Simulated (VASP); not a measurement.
# GaAg3 (Pm-3m) in VASP: a series of runs

Runs on GaAg3. Level: PBEsol. Tasks: single point, relaxation of cell and atoms.

All numbers are computed with VASP 6.6.1; they aren't measurements. Logs are shortened: lines on timing, memory, paths and dates and some standing lists are left out, and cuts for length are marked.

## (1) The cell of the first run

It takes space group Pm-3m (No. 221, cubic). The conventional cell has a = 4.363 Å, b = 4.363 Å, c = 4.363 Å, α = 90.00°, β = 90.00°, γ = 90.00°. Ga (site symmetry m-3m) has 6 Ag at 2.18 Å within 2.9 Å. Within 2.9 Å of Ag (site symmetry 4/mmm) lie 2 Ga at 2.18 Å.

## (2) Single point, PBEsol

File INCAR:

```
  ALGO = Normal
  EDIFF = 1E-6
  ENCUT = 500
  GGA = PS
  GGA_COMPAT = F
  ISIF = 2
  ISMEAR = 1
  LASPH = T
  LCHARG = T
  LELF = T
  LREAL = F
  LVHAR = T
  LWAVE = F
  NBANDS = 31
  NELM = 120
  PREC = Accurate
  SIGMA = 0.1
```

File KPOINTS:

```
k-points
0
Gamma
  5 5 5
```

File POSCAR:

```
GaAg3
1.0
    4.3631414344      0.0000000000      0.0000000000
    0.0000000000      4.3631414344      0.0000000000
    0.0000000000      0.0000000000      4.3631414344
Ga Ag
1 3
Direct
    0.0000000000      0.0000000000      0.0000000000
    0.5000000000      0.0000000000      0.0000000000
    0.0000000000      0.0000000000      0.5000000000
    0.0000000000      0.5000000000      0.0000000000
```

Potentials or basis: VASP PAW PBE potentials, release 64 (Ga_d, Ag).

Launch:

```bash
$ cat potpaw_PBE.64/Ga_d/POTCAR potpaw_PBE.64/Ag/POTCAR > POTCAR
$ mpirun -np 1 vasp_std > vasp.out
```

OUTCAR:

```text
EDIFF = 1E-6
   ENCUT = 500
   GGA = PS
   ISIF = 2
   ISMEAR = 1
   LASPH = T
   LREAL = F
   NELM = 120
   PREC = Accurate

 ion  position               nearest neighbor table
   1  0.000  0.000  0.000-   2 2.18   3 2.18   4 2.18   3 2.18   4 2.18   2 2.18
   2  0.500  0.000  0.000-   1 2.18   1 2.18   4 3.09   3 3.09   4 3.09   3 3.09   3 3.09   4 3.09
                             3 3.09   4 3.09
   3  0.000  0.000  0.500-   1 2.18   1 2.18   4 3.09   2 3.09   2 3.09   4 3.09   4 3.09   4 3.09
                             2 3.09   2 3.09
   4  0.000  0.500  0.000-   1 2.18   1 2.18   3 3.09   3 3.09   2 3.09   2 3.09   3 3.09   3 3.09
                             2 3.09   2 3.09

  LATTYP: Found a simple cubic cell.
 ALAT       =     4.3631414344

  Lattice vectors:

 A1 = (   4.3631414344,   0.0000000000,   0.0000000000)
 A2 = (   0.0000000000,   4.3631414344,   0.0000000000)
 A3 = (   0.0000000000,   0.0000000000,   4.3631414344)

Analysis of symmetry for initial positions (statically):
=====================================================================
 Subroutine PRICEL returns:
 Original cell was already a primitive cell.

 Routine SETGRP: Setting up the symmetry group for a
 simple cubic supercell.

 Subroutine GETGRP returns: Found 48 space group operations
 (whereof 48 operations were pure point group operations)
 out of a pool of 48 trial point group operations.

The static configuration has the point symmetry O_h .

Analysis of symmetry for dynamics (positions and initial velocities):
=====================================================================
 Subroutine PRICEL returns:
 Original cell was already a primitive cell.

 Routine SETGRP: Setting up the symmetry group for a
 simple cubic supercell.

 Subroutine GETGRP returns: Found 48 space group operations
 (whereof 48 operations were pure point group operations)
 out of a pool of 48 trial point group operations.

The dynamic configuration has the point symmetry O_h .

 Subroutine INISYM returns: Found 48 space group operations
 (whereof 48 operations are pure point group operations),
 and found     1 'primitive' translations

----------------------------------------------------------------------------------------

                                     Primitive cell

  volume of cell :      83.0611

  direct lattice vectors                    reciprocal lattice vectors
     4.363141434  0.000000000  0.000000000     0.229192662  0.000000000  0.000000000
     0.000000000  4.363141434  0.000000000     0.000000000  0.229192662  0.000000000
     0.000000000  0.000000000  4.363141434     0.000000000  0.000000000  0.229192662

  length of vectors
     4.363141434  4.363141434  4.363141434     0.229192662  0.229192662  0.229192662

  position of ions in fractional coordinates (direct lattice)
     0.000000000  0.000000000  0.000000000
     0.500000000  0.000000000  0.000000000
     0.000000000  0.000000000  0.500000000
     0.000000000  0.500000000  0.000000000

  ion indices of the primitive-cell ions
   primitive index   ion index
                 1           1
                 2           2
                 3           3
                 4           4

----------------------------------------------------------------------------------------

 KPOINTS: k-points

Automatic generation of k-mesh.
 Grid dimensions read from file:
 generate k-points for:    5    5    5

 Generating k-lattice:

  Cartesian coordinates                     Fractional coordinates (reciprocal lattice)
     0.045838532  0.000000000  0.000000000     0.200000000  0.000000000  0.000000000
     0.000000000  0.045838532  0.000000000     0.000000000  0.200000000  0.000000000
     0.000000000  0.000000000  0.045838532     0.000000000  0.000000000  0.200000000

  Length of vectors
     0.045838532  0.045838532  0.045838532

  Shift w.r.t. Gamma in fractional coordinates (k-lattice)
     0.000000000  0.000000000  0.000000000

 Subroutine IBZKPT returns following result:
 ===========================================

 Found     10 irreducible k-points:

 Following reciprocal coordinates:
            Coordinates               Weight
  0.000000  0.000000  0.000000      1.000000
  0.200000  0.000000  0.000000      6.000000
  0.400000  0.000000  0.000000      6.000000
  0.200000  0.200000  0.000000     12.000000
  0.400000  0.200000  0.000000     24.000000
  0.400000  0.400000  0.000000     12.000000
  0.200000  0.200000  0.200000      8.000000
  0.400000  0.200000  0.200000     24.000000
  0.400000  0.400000  0.200000     24.000000
  0.400000  0.400000  0.400000      8.000000
   k-points           NKPTS =     10   k-points in BZ     NKDIM =     10   number of bands    NBANDS=     31
   number of dos      NEDOS =    301   number of ions     NIONS =      4
   total plane-waves  NPLWV =  32768
   dimension x,y,z NGX =    32 NGY =   32 NGZ =   32
   dimension x,y,z NGXF=    64 NGYF=   64 NGZF=   64
   ions per type =               1   3
   NGX,Y,Z   is equivalent  to a cutoff of  12.19, 12.19, 12.19 a.u.
   NGXF,Y,Z  is equivalent  to a cutoff of  24.39, 24.39, 24.39 a.u.
 SYSTEM =  unknown system
   PREC   = accura    normal or accurate (medium, high low for compatibility)
   ISTART =      0    job   : 0-new  1-cont  2-samecut
   ICHARG =      2    charge: 1-file 2-atom 10-const
   ISPIN  =      1    spin polarized calculation?
   LNONCOLLINEAR =      F non collinear calculations
   LSORBIT =      F    spin-orbit coupling
   LASPH  =      T    aspherical Exc in radial PAW
   ENCUT  =  500.0 eV  36.75 Ry    6.06 a.u.   7.96  7.96  7.96*2*pi/ulx,y,z
   NELM   =    120;   NELMIN=  2; NELMDL= -5     # of ELM steps
   EDIFF  = 0.1E-05   stopping-criterion for ELM
   LREAL  =      F    real-space projection
   EDIFFG = 0.1E-04   stopping-criterion for IOM
   NSW    =      0    number of steps for IOM
   IBRION =     -1    ionic relax: 0-MD 1-quasi-New 2-CG
   NFREE  =      0    steps in history (QN), initial steepest desc. (CG)
   ISIF   =      2    stress and relaxation
   ISYM   =      2    0-nonsym 1-usesym 2-fastsym
   POTIM  = 0.5000    time-step for ionic-motion
   TEBEG  =    0.0;   TEEND  =   0.0 temperature during run
   PSTRESS=    0.0 pullay stress
   NELECT =      46.0000    total number of electrons
   NUPDOWN=      -1.0000    fix difference up-down
   EMIN   =  10.00;   EMAX   =-10.00  energy-range for DOS
   EFERMI =   0.00;   METHOD = LEGACY
   ISMEAR =     1;   SIGMA  =   0.10  broadening in eV -4-tet -1-fermi 0-gaus
   EFERMI_NEDOS =   21; number of points for ismear=-14 and -15
   IALGO  =     38    algorithm
   IMIX   =      4    mixing-type and parameters
     AMIX     =   0.40;   BMIX     =  1.00
     AMIX_MAG =   1.60;   BMIX_MAG =  1.00
  volume/ion in A,a.u.               =      20.77       140.13
  Fermi-wavevector in a.u.,A,eV,Ry     =   1.344399  2.540546 24.591284  1.807408
  Thomas-Fermi vector in A             =   2.472396
   LORBIT       =      0    0 simple, 1 ext, 2 COOP (PROOUT), +10 PAW based schemes
   GGA     = PS    functional components
   LHFCALC =     F    Hartree Fock is set to
   AEXX    =    0.0000 exact exchange contribution
   IVDW    =     0    specifies the selected vdW correction
   LEPSILON=     F    determine dielectric tensor
   LRPA    =     F    only Hartree local field effects (RPA)
 non-spin polarized calculation
 Methfessel and Paxton  Order N= 1 SIGMA  =   0.10
  energy-cutoff  :      500.00
  volume of cell :       83.06
 maximum number of plane-waves:      2139
 NGX is ok and might be reduce to    32
   NGX = 15   NGY = 15   NGZ = 15

 number of electron      46.0000033 magnetization

 Free energy of the ion-electron system (eV)
  ---------------------------------------------------
  ext. energy  EPLUGINS =         0.00000000
  ---------------------------------------------------
  free energy    TOTEN  =        -8.03461886 eV

  energy without entropy =       -8.02992936  energy(sigma->0) =       -8.03305569

 E-fermi :   5.2367     XC(G=0): -10.6124

 val. band max:        5.0465986061   @ k =   0.4000   0.2000   0.2000
 cond. band min:       5.2394710927   @ k =   0.2000   0.0000   0.0000
 fundamental gap:      0.1928724866
 Fermi energy:         5.2367052145

 k-point     1 :       0.0000    0.0000    0.0000
  band No.  band energies     occupation
      1     -10.3490      2.00000
      2     -10.3490      2.00000
      3     -10.0063      2.00000
      4     -10.0063      2.00000
      5     -10.0063      2.00000
      6      -5.7383      2.00000
[... 23 lines left out ...]
     30      13.6458      0.00000
     31      14.9155      0.00000

 k-point     2 :       0.2000    0.0000    0.0000
  band No.  band energies     occupation
      1     -10.3485      2.00000
      2     -10.2786      2.00000
      3     -10.0057      2.00000
      4      -9.9883      2.00000
      5      -9.9883      2.00000
      6      -5.4762      2.00000
[... 23 lines left out ...]
     30      13.3365      0.00000
     31      13.6984      0.00000

 k-point     3 :       0.4000    0.0000    0.0000
  band No.  band energies     occupation
      1     -10.3476      2.00000
      2     -10.1666      2.00000
      3     -10.0047      2.00000
      4      -9.9589      2.00000
      5      -9.9589      2.00000
      6      -4.8752      2.00000
[... 23 lines left out ...]
     30      12.2009      0.00000
     31      15.1134      0.00000

 k-point     4 :       0.2000    0.2000    0.0000
  band No.  band energies     occupation
      1     -10.3142      2.00000
      2     -10.2392      2.00000
      3      -9.9879      2.00000
      4      -9.9875      2.00000
      5      -9.9707      2.00000
      6      -5.2153      2.00000
[... 159 lines left out ...]
     30      14.5950      0.00000
     31      15.4603      0.00000

 k-point     9 :       0.4000    0.4000    0.2000
  band No.  band energies     occupation
      1     -10.1800      2.00000
      2     -10.0442      2.00000
      3      -9.9403      2.00000
      4      -9.9402      2.00000
      5      -9.9133      2.00000
      6      -3.6694      2.00000
[... 23 lines left out ...]
     30      15.8461      0.00000
     31      15.8974      0.00000

 k-point    10 :       0.4000    0.4000    0.4000
  band No.  band energies     occupation
      1     -10.0435      2.00000
      2     -10.0435      2.00000
      3      -9.9125      2.00000
      4      -9.9122      2.00000
      5      -9.9122      2.00000
      6      -2.9985      2.00000
[... 23 lines left out ...]
     30      16.8547      0.00000
     31      17.0655      0.00000

------------------------ aborting loop because EDIFF is reached ----------------------------------------

  FORCE on cell =-STRESS in cart. coord.  units (eV):
  Direction    XX          YY          ZZ          XY          YZ          ZX
  --------------------------------------------------------------------------------------
  -------------------------------------------------------------------------------------
  Total       15.6035815     15.6035815     15.6035815      0.0000000      0.0000000      0.0000000
  in kB      300.9795589    300.9795589    300.9795589      0.0000000      0.0000000      0.0000000
  external PRESSURE =     300.9795589 kB  Pullay stress =       0.0000000 kB

 VOLUME and BASIS-vectors are now :
 -----------------------------------------------------------------------------
  energy-cutoff  :      500.00
  volume of cell :       83.06
      direct lattice vectors                 reciprocal lattice vectors
     4.363141434  0.000000000  0.000000000     0.229192662  0.000000000  0.000000000
     0.000000000  4.363141434  0.000000000     0.000000000  0.229192662  0.000000000
     0.000000000  0.000000000  4.363141434     0.000000000  0.000000000  0.229192662

 POSITION                                       TOTAL-FORCE (eV/Angst)
 -----------------------------------------------------------------------------------
      0.00000      0.00000      0.00000         0.000000      0.000000      0.000000
      2.18157      0.00000      0.00000         0.000000      0.000000      0.000000
      0.00000      0.00000      2.18157         0.000000      0.000000      0.000000
      0.00000      2.18157      0.00000         0.000000      0.000000      0.000000
 -----------------------------------------------------------------------------------
    total drift:                                0.000000      0.000000     -0.000000

  FREE ENERGIE OF THE ION-ELECTRON SYSTEM (eV)
  ---------------------------------------------------
  free  energy   TOTEN  =        -8.0346188592 eV

  energy  without entropy=       -8.0299293632  energy(sigma->0) =       -8.03305569
```

Wall time 22 s (1 thread of Intel Xeon (Emerald Rapids), shared host); peak memory 0.18 GiB.

What came out:

| Item | Value |
| --- | --- |
| Free energy | -8.0346 eV |
| Pressure | 30.1 GPa |
| Band gap on the k mesh | zero (bands 23 and 24 overlap by 1.73 eV) |

Caveat: the cell stands under pressure; the PAW data sets were made with another functional, which shifts forces and pressure a little.

## (3) Relaxation of cell and atoms, PBEsol, target pressure 45 GPa, at which the enthalpy is minimised

This run uses another cell than the first one, of 22.03 Å³/atom.

File INCAR:

```
ALGO     = Normal         # electronic algorithm
EDIFF    = 1E-7           # SCF threshold, eV
EDIFFG   = -0.03          # ionic threshold
ENCUT    = 500            # plane-wave cutoff, eV
GGA      = PS             # functional
GGA_COMPAT= False        
IBRION   = 2              # ionic algorithm
ISIF     = 3              # what is computed and relaxed
ISMEAR   = 1              # smearing method
LASPH    = True           # aspherical terms in the spheres
LCHARG   = False          # write CHGCAR
LREAL    = False          # projectors in reciprocal space
LWAVE    = False          # write WAVECAR
NELM     = 120            # most SCF steps
NELMIN   = 4            
NSW      = 80             # ionic steps
PREC     = Accurate       # precision mode
PSTRESS  = 450.0        
SIGMA    = 0.1            # smearing width, eV
```

KPOINTS is that of step 2.

File POSCAR:

```
GaAg3
1.0
    4.4500000000      0.0000000000      0.0000000000
    0.0000000000      4.4500000000      0.0000000000
    0.0000000000      0.0000000000      4.4500000000
Ga Ag
1 3
Direct
    0.0000000000      0.0000000000      0.0000000000
    0.5000000000      0.0000000000      0.0000000000
    0.0000000000      0.0000000000      0.5000000000
    0.0000000000      0.5000000000      0.0000000000
```

Potentials or basis: VASP PAW PBE potentials, release 64 (Ga_d, Ag).

Launch:

```bash
$ cat potpaw_PBE.64/Ga_d/POTCAR potpaw_PBE.64/Ag/POTCAR > POTCAR
$ mpirun -np 1 vasp_std > vasp.out
```

It took 100 s on 1 thread of Intel Xeon (Emerald Rapids), shared host; peak memory 0.19 GiB.

It converged, with:

- Free energy: -6.6327 eV
- Relaxed volume: 19.25 Å³/atom
- Relaxed cell: a = 4.254 Å, b = 4.254 Å, c = 4.254 Å, α = 90.00°, β = 90.00°, γ = 90.00°
- Space group after relaxing (to 0.1 Å): Pm-3m (No. 221)
- Energy change on relaxing (the run minimises the enthalpy): +551.7 meV/atom
- Ionic steps: 5
- Pressure after relaxing: 45.0 GPa
- Band gap on the k mesh: zero (bands 23 and 24 overlap by 1.94 eV)

Step by step:
| step | energy change (eV) | largest force (eV/Å) | pressure (GPa) | volume (Å³) |
| --- | --- | --- | --- | --- |
| 1 | 0.0000 | 0.0000 | 21.26 | 88.12 |
| 2 | 19.1433 | 0.0000 | 226.08 | 52.71 |
| 3 | 1.7663 | 0.0000 | 40.37 | 78.65 |
| 4 | 2.0481 | 0.0000 | 43.34 | 77.57 |
| 5 | 2.2069 | 0.0000 | 45.03 | 77.00 |

Final structure:
```xyz
4
Lattice="4.2542 0.0000 0.0000 0.0000 4.2542 0.0000 0.0000 0.0000 4.2542" Properties=species:S:1:pos:R:3 pbc="T T T"
Ga    0.0000    0.0000    0.0000
Ag    2.1271    0.0000    0.0000
Ag    0.0000    0.0000    2.1271
Ag    0.0000    2.1271    0.0000
```

Levels at points of the mesh, in eV from the Fermi level:
| k point | band 20 | band 21 | band 22 | band 23 | band 24 | band 25 | band 26 | band 27 |
| --- | --- | --- | --- | --- | --- | --- | --- | --- |
| (0.00, 0.00, 0.00) | -3.97 | -3.56 | -0.79 | -0.79 | -0.79 | 4.66 | 4.66 | 5.90 |

Caveat: the cell is relaxed towards a set pressure, so the run minimises the enthalpy, not the energy; the PAW data sets were made with another functional, which shifts forces and pressure a little.

## (4) Relaxation of cell and atoms, PBEsol, target pressure 15 GPa, at which the enthalpy is minimised

This run uses another cell than the first one, of 22.03 Å³/atom.

File INCAR:

```
  PREC = Accurate
  ENCUT = 500
  EDIFF = 1E-7
  ISMEAR = 1
  SIGMA = 0.1
  LREAL = F
  LASPH = T
  NELM = 120
  ALGO = Normal
  ISIF = 3
  LWAVE = F
  LCHARG = F
  GGA = PS
  IBRION = 2
  NSW = 80
  EDIFFG = -0.03
  PSTRESS = 150.0
  GGA_COMPAT = F
  NELMIN = 4
```

File KPOINTS:

```
Automatic mesh
0
Gamma
  5 5 5
```

POSCAR is that of step 3.

Launch:

```bash
$ cat potpaw_PBE.64/Ga_d/POTCAR potpaw_PBE.64/Ag/POTCAR > POTCAR
$ mpirun -np 1 vasp_std > vasp.out
```

Run time: 2.3 min. Hardware: 1 thread of Intel Xeon (Emerald Rapids), shared host; peak memory 0.19 GiB.

Results (log left out):

```
Free energy                                                : -9.3848 eV
Relaxed volume                                             : 23.25 Å³/atom
Relaxed cell                                               : a = 4.530 Å, b = 4.530 Å, c = 4.530 Å, α = 90.00°, β = 90.00°, γ = 90.00°
Space group after relaxing (to 0.1 Å)                      : Pm-3m (No. 221)
Energy change on relaxing (the run minimises the enthalpy) : -136.3 meV/atom
Ionic steps                                                : 3
Pressure after relaxing                                    : 14.9 GPa
Band gap on the k mesh                                     : zero (bands 23 and 24 overlap by 1.45 eV)
```

The path:
```
step  energy change (eV)  largest force (eV/Å)  pressure (GPa)  volume (Å³)
   1              0.0000                0.0000           21.26        88.12
   2             -1.0190                0.0000            8.51        99.57
   3             -0.5451                0.0000           14.92        92.99
```

Final structure:
```
Ga Ag
1.0
     4.53045    0.00000    0.00000
     0.00000    4.53045    0.00000
     0.00000    0.00000    4.53045
Ga Ag
1 3
Direct
  0.00000 0.00000 0.00000
  0.50000 0.00000 0.00000
  0.00000 0.00000 0.50000
  0.00000 0.50000 0.00000
```

Levels at points of the mesh, in eV from the Fermi level:
| k point | band 21 | band 22 | band 23 | band 24 | band 25 | band 26 |
| --- | --- | --- | --- | --- | --- | --- |
| (0.00, 0.00, 0.00) | -3.27 | -0.46 | -0.46 | -0.46 | 3.79 | 3.79 |

Caveat: the cell is relaxed towards a set pressure, so the run minimises the enthalpy, not the energy; the PAW data sets were made with another functional, which shifts forces and pressure a little.

[end of part 1 of 2]

The gap in the log of VASP goes by the Fermi energy; the results here count the filled bands.